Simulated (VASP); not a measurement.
# SrMg (Pm-3m) in VASP: single point with r2SCAN

Aim: the single point of SrMg with r2SCAN.

All numbers are computed with VASP 6.6.1; they aren't measurements. Logs are shortened: lines on timing, memory, paths and dates and some standing lists are left out, and cuts for length are marked.

### 1 The cell of the first run

Symmetry: Pm-3m, No. 221, cubic system. Conventional cell: a = 3.900 Å, b = 3.900 Å, c = 3.900 Å, α = 90.00°, β = 90.00°, γ = 90.00°. Within 4.4 Å of Sr (site symmetry m-3m) lie 8 Mg at 3.38 Å and 6 Sr at 3.90 Å. Within 4.4 Å of Mg (site symmetry m-3m) lie 8 Sr at 3.38 Å and 6 Mg at 3.90 Å.

### 2 Single point, r2SCAN

File POSCAR:

```
SrMg
1.0
    3.9000000000      0.0000000000      0.0000000000
    0.0000000000      3.9000000000      0.0000000000
    0.0000000000      0.0000000000      3.9000000000
Sr Mg
1 1
Direct
    0.0000000000      0.0000000000      0.0000000000
    0.5000000000      0.5000000000      0.5000000000
```

File INCAR.step1:

```
PREC = Accurate
ENCUT = 660
ISMEAR = 0
SIGMA = 0.05
LREAL = False
LASPH = True
NELM = 120
NBANDS = 13
GGA = PE
ALGO = Normal
EDIFF = 1E-5
LWAVE = True
LCHARG = False
GGA_COMPAT = False
```

File INCAR.step2:

```
PREC = Accurate
ENCUT = 660
EDIFF = 1E-6
ISMEAR = 0
SIGMA = 0.05
LREAL = False
LASPH = True
NELM = 120
ALGO = Normal
ISIF = 2
LWAVE = False
LCHARG = False
METAGGA = R2SCAN
LMIXTAU = True
NBANDS = 13
ISTART = 1
GGA_COMPAT = False
```

File KPOINTS:

```
Automatic mesh
0
Gamma
  10 10 10
```

Potentials or basis: VASP PAW PBE potentials, release 64 (Sr_sv, Mg).

Run with:

```
$ cat potpaw_PBE.64/Sr_sv/POTCAR potpaw_PBE.64/Mg/POTCAR > POTCAR
$ cp INCAR.step1 INCAR
$ mpirun -np 1 vasp_std > vasp.out
$ cp INCAR.step2 INCAR
$ mpirun -np 1 vasp_std > vasp.out
```

OUTCAR:

```text
PREC = Accurate
   ENCUT = 660
   EDIFF = 1E-6
   ISMEAR = 0
   LREAL = False
   LASPH = True
   NELM = 120
   ISIF = 2
   METAGGA = R2SCAN
   ISTART = 1

 ion  position               nearest neighbor table
   1  0.000  0.000  0.000-   2 3.38   2 3.38   2 3.38   2 3.38   2 3.38   2 3.38   2 3.38   2 3.38

   2  0.500  0.500  0.500-   1 3.38   1 3.38   1 3.38   1 3.38   1 3.38   1 3.38   1 3.38   1 3.38

  LATTYP: Found a simple cubic cell.
 ALAT       =     3.9000000000

  Lattice vectors:

 A1 = (   3.9000000000,   0.0000000000,   0.0000000000)
 A2 = (   0.0000000000,   3.9000000000,   0.0000000000)
 A3 = (   0.0000000000,   0.0000000000,   3.9000000000)

Analysis of symmetry for initial positions (statically):
=====================================================================
 Subroutine PRICEL returns:
 Original cell was already a primitive cell.

 Routine SETGRP: Setting up the symmetry group for a
 simple cubic supercell.

 Subroutine GETGRP returns: Found 48 space group operations
 (whereof 48 operations were pure point group operations)
 out of a pool of 48 trial point group operations.

The static configuration has the point symmetry O_h .

Analysis of symmetry for dynamics (positions and initial velocities):
=====================================================================
 Subroutine PRICEL returns:
 Original cell was already a primitive cell.

 Routine SETGRP: Setting up the symmetry group for a
 simple cubic supercell.

 Subroutine GETGRP returns: Found 48 space group operations
 (whereof 48 operations were pure point group operations)
 out of a pool of 48 trial point group operations.

The dynamic configuration has the point symmetry O_h .

 Subroutine INISYM returns: Found 48 space group operations
 (whereof 48 operations are pure point group operations),
 and found     1 'primitive' translations

----------------------------------------------------------------------------------------

                                     Primitive cell

  volume of cell :      59.3190

  direct lattice vectors                    reciprocal lattice vectors
     3.900000000  0.000000000  0.000000000     0.256410256  0.000000000  0.000000000
     0.000000000  3.900000000  0.000000000     0.000000000  0.256410256  0.000000000
     0.000000000  0.000000000  3.900000000     0.000000000  0.000000000  0.256410256

  length of vectors
     3.900000000  3.900000000  3.900000000     0.256410256  0.256410256  0.256410256

  position of ions in fractional coordinates (direct lattice)
     0.000000000  0.000000000  0.000000000
     0.500000000  0.500000000  0.500000000

  ion indices of the primitive-cell ions
   primitive index   ion index
                 1           1
                 2           2

----------------------------------------------------------------------------------------

 KPOINTS: Automatic mesh

Automatic generation of k-mesh.
 Grid dimensions read from file:
 generate k-points for:   10   10   10

 Generating k-lattice:

  Cartesian coordinates                     Fractional coordinates (reciprocal lattice)
     0.025641026  0.000000000  0.000000000     0.100000000  0.000000000  0.000000000
     0.000000000  0.025641026  0.000000000     0.000000000  0.100000000  0.000000000
     0.000000000  0.000000000  0.025641026     0.000000000  0.000000000  0.100000000

  Length of vectors
     0.025641026  0.025641026  0.025641026

  Shift w.r.t. Gamma in fractional coordinates (k-lattice)
     0.000000000  0.000000000  0.000000000

 Subroutine IBZKPT returns following result:
 ===========================================

 Found     56 irreducible k-points:

 Following reciprocal coordinates:
            Coordinates               Weight
  0.000000  0.000000  0.000000      1.000000
  0.100000  0.000000  0.000000      6.000000
  0.200000  0.000000  0.000000      6.000000
  0.300000  0.000000  0.000000      6.000000
  0.400000  0.000000  0.000000      6.000000
  0.500000  0.000000  0.000000      3.000000
[... 16 lines left out ...]
  0.200000  0.100000  0.100000     24.000000
  0.300000  0.100000  0.100000     24.000000
 [... further k-points ...]
   k-points           NKPTS =     56   k-points in BZ     NKDIM =     56   number of bands    NBANDS=     13
   number of dos      NEDOS =    301   number of ions     NIONS =      2
   total plane-waves  NPLWV =  46656
   dimension x,y,z NGX =    36 NGY =   36 NGZ =   36
   dimension x,y,z NGXF=    72 NGYF=   72 NGZF=   72
   ions per type =               1   1
   NGX,Y,Z   is equivalent  to a cutoff of  15.35, 15.35, 15.35 a.u.
   NGXF,Y,Z  is equivalent  to a cutoff of  30.69, 30.69, 30.69 a.u.
 SYSTEM =  unknown system
   PREC   = accura    normal or accurate (medium, high low for compatibility)
   ISTART =      1    job   : 0-new  1-cont  2-samecut
   ICHARG =      0    charge: 1-file 2-atom 10-const
   ISPIN  =      1    spin polarized calculation?
   LNONCOLLINEAR =      F non collinear calculations
   LSORBIT =      F    spin-orbit coupling
   LASPH  =      T    aspherical Exc in radial PAW
   ENCUT  =  660.0 eV  48.51 Ry    6.96 a.u.   8.17  8.17  8.17*2*pi/ulx,y,z
   NELM   =    120;   NELMIN=  2; NELMDL=  0     # of ELM steps
   EDIFF  = 0.1E-05   stopping-criterion for ELM
   LREAL  =      F    real-space projection
   EDIFFG = 0.1E-04   stopping-criterion for IOM
   NSW    =      0    number of steps for IOM
   IBRION =     -1    ionic relax: 0-MD 1-quasi-New 2-CG
   NFREE  =      0    steps in history (QN), initial steepest desc. (CG)
   ISIF   =      2    stress and relaxation
   ISYM   =      2    0-nonsym 1-usesym 2-fastsym
   POTIM  = 0.5000    time-step for ionic-motion
   TEBEG  =    0.0;   TEEND  =   0.0 temperature during run
   PSTRESS=    0.0 pullay stress
   NELECT =      12.0000    total number of electrons
   NUPDOWN=      -1.0000    fix difference up-down
   EMIN   =  10.00;   EMAX   =-10.00  energy-range for DOS
   EFERMI =   0.00;   METHOD = LEGACY
   ISMEAR =     0;   SIGMA  =   0.05  broadening in eV -4-tet -1-fermi 0-gaus
   EFERMI_NEDOS =   21; number of points for ismear=-14 and -15
   IALGO  =     38    algorithm
   IMIX   =      4    mixing-type and parameters
     AMIX     =   0.40;   BMIX     =  1.00
     AMIX_MAG =   1.60;   BMIX_MAG =  1.00
  volume/ion in A,a.u.               =      29.66       200.15
  Fermi-wavevector in a.u.,A,eV,Ry     =   0.961031  1.816085 12.566071  0.923580
  Thomas-Fermi vector in A             =   2.090367
   LORBIT       =      0    0 simple, 1 ext, 2 COOP (PROOUT), +10 PAW based schemes
   METAGGA = R2SCAN    functional components
   LHFCALC =     F    Hartree Fock is set to
   AEXX    =    0.0000 exact exchange contribution
   IVDW    =     0    specifies the selected vdW correction
   LEPSILON=     F    determine dielectric tensor
   LRPA    =     F    only Hartree local field effects (RPA)
 non-spin polarized calculation
 Gauss-broadening in eV      SIGMA  =   0.05
  energy-cutoff  :      660.00
  volume of cell :       59.32
 maximum number of plane-waves:      2305
 NGX is ok and might be reduce to    36
   NGX = 17   NGY = 17   NGZ = 17

 number of electron      12.0000000 magnetization

 Free energy of the ion-electron system (eV)
  ---------------------------------------------------
  ext. energy  EPLUGINS =         0.00000000
  ---------------------------------------------------
  free energy    TOTEN  =       -19.09418678 eV

  energy without entropy =      -19.09315509  energy(sigma->0) =      -19.09367093

 E-fermi :   2.7491     XC(G=0):  -9.1403

 val. band max:        2.7261966679   @ k =   0.3000   0.2000   0.2000
 cond. band min:       2.7838019195   @ k =   0.5000   0.5000   0.1000
 fundamental gap:      0.0576052516
 Fermi energy:         2.7491142651

 k-point     1 :       0.0000    0.0000    0.0000
  band No.  band energies     occupation
      1     -34.1303      2.00000
      2     -15.4671      2.00000
      3     -15.4671      2.00000
      4     -15.4671      2.00000
      5      -2.7292      2.00000
      6       3.6292      0.00000
      7       3.6292      0.00000
      8       7.5115      0.00000
      9       7.5115      0.00000
     10       7.5115      0.00000
     11       8.3878      0.00000
     12       8.3878      0.00000
     13       8.3878      0.00000

 k-point     2 :       0.1000    0.0000    0.0000
  band No.  band energies     occupation
      1     -34.1286      2.00000
      2     -15.4972      2.00000
      3     -15.4643      2.00000
      4     -15.4643      2.00000
      5      -2.5969      2.00000
      6       3.5113      0.00000
      7       3.7085      0.00000
      8       7.0557      0.00000
      9       7.0557      0.00000
     10       7.3660      0.00000
     11       8.4268      0.00000
     12       8.8610      0.00000
     13       8.8610      0.00000

 k-point     3 :       0.2000    0.0000    0.0000
  band No.  band energies     occupation
      1     -34.1241      2.00000
      2     -15.5749      2.00000
      3     -15.4571      2.00000
      4     -15.4571      2.00000
      5      -2.2124      2.00000
      6       3.0385      0.00000
      7       3.9372      0.00000
      8       6.4121      0.00000
      9       6.4121      0.00000
     10       7.3899      0.00000
     11       8.5333      0.00000
     12       9.5792      0.00000
     13       9.5792      0.00000
[... 305 lines left out ...]
 k-point    23 :       0.2000    0.1000    0.1000
  band No.  band energies     occupation
      1     -34.1207      2.00000
      2     -15.5682      2.00000
      3     -15.4854      2.00000
      4     -15.4812      2.00000
      5      -1.9689      2.00000
      6       3.1815      0.00000
      7       3.7868      0.00000
      8       5.6459      0.00000
      9       6.3139      0.00000
     10       7.3496      0.00000
     11       8.4926      0.00000
     12       9.6481      0.00000
     13      10.0077      0.00000

 k-point    24 :       0.3000    0.1000    0.1000
  band No.  band energies     occupation
      1     -34.1152      2.00000
      2     -15.6605      2.00000
      3     -15.4756      2.00000
      4     -15.4717      2.00000
      5      -1.3882      2.00000
      6       2.3319      2.00000
      7       4.0779      0.00000
      8       5.5800      0.00000
      9       5.6884      0.00000
     10       7.6314      0.00000
     11       8.5455      0.00000
     12      10.2921      0.00000
     13      10.4701      0.00000

 [... further k-points ...]

------------------------ aborting loop because EDIFF is reached ----------------------------------------

  FORCE on cell =-STRESS in cart. coord.  units (eV):
  Direction    XX          YY          ZZ          XY          YZ          ZX
  --------------------------------------------------------------------------------------
  -------------------------------------------------------------------------------------
  Total        2.4409147      2.4409147      2.4409147      0.0000000      0.0000000      0.0000000
  in kB       65.9279197     65.9279197     65.9279197      0.0000000      0.0000000      0.0000000
  external PRESSURE =      65.9279197 kB  Pullay stress =       0.0000000 kB

 VOLUME and BASIS-vectors are now :
 -----------------------------------------------------------------------------
  energy-cutoff  :      660.00
  volume of cell :       59.32
      direct lattice vectors                 reciprocal lattice vectors
     3.900000000  0.000000000  0.000000000     0.256410256  0.000000000  0.000000000
     0.000000000  3.900000000  0.000000000     0.000000000  0.256410256  0.000000000
     0.000000000  0.000000000  3.900000000     0.000000000  0.000000000  0.256410256

 POSITION                                       TOTAL-FORCE (eV/Angst)
 -----------------------------------------------------------------------------------
      0.00000      0.00000      0.00000         0.000000      0.000000      0.000000
      1.95000      1.95000      1.95000         0.000000      0.000000      0.000000
 -----------------------------------------------------------------------------------
    total drift:                                0.000000     -0.000000     -0.000000

  FREE ENERGIE OF THE ION-ELECTRON SYSTEM (eV)
  ---------------------------------------------------
  free  energy   TOTEN  =       -19.0941867774 eV

  energy  without entropy=      -19.0931550883  energy(sigma->0) =      -19.09367093
```

It took 2.2 min on 1 thread of Intel Xeon (Emerald Rapids), shared host; peak memory 0.26 GiB.

What came out:

```yaml
Free_energy: -19.0942 eV
Pressure: 6.6 GPa
Band_gap_on_the_k_mesh: zero (bands 6 and 7 overlap by 1.73 eV)
```

Levels at points of the mesh, in eV from the Fermi level:
```
           k point  band 2  band 3  band 4  band 5  band 6  band 7  band 8  band 9  band 10  band 11
(0.00, 0.00, 0.00)  -18.22  -18.22  -18.22   -5.48    0.88    0.88    4.76    4.76     4.76     5.64
(0.50, 0.00, 0.00)  -18.52  -18.19  -18.19   -2.77   -2.48    2.06    2.68    2.68     5.56     6.10
(0.50, 0.50, 0.00)  -18.47  -18.47  -18.16   -2.45    0.15    0.15    0.71    3.66     3.66     7.28
(0.50, 0.50, 0.50)  -18.42  -18.42  -18.42   -0.85   -0.85   -0.85    1.53    4.19     4.19     4.19
```

Caveat: the cell stands under pressure; the PAW data sets were made with another functional, which shifts forces and pressure a little.

The gap in the log of VASP goes by the Fermi energy; the results here count the filled bands.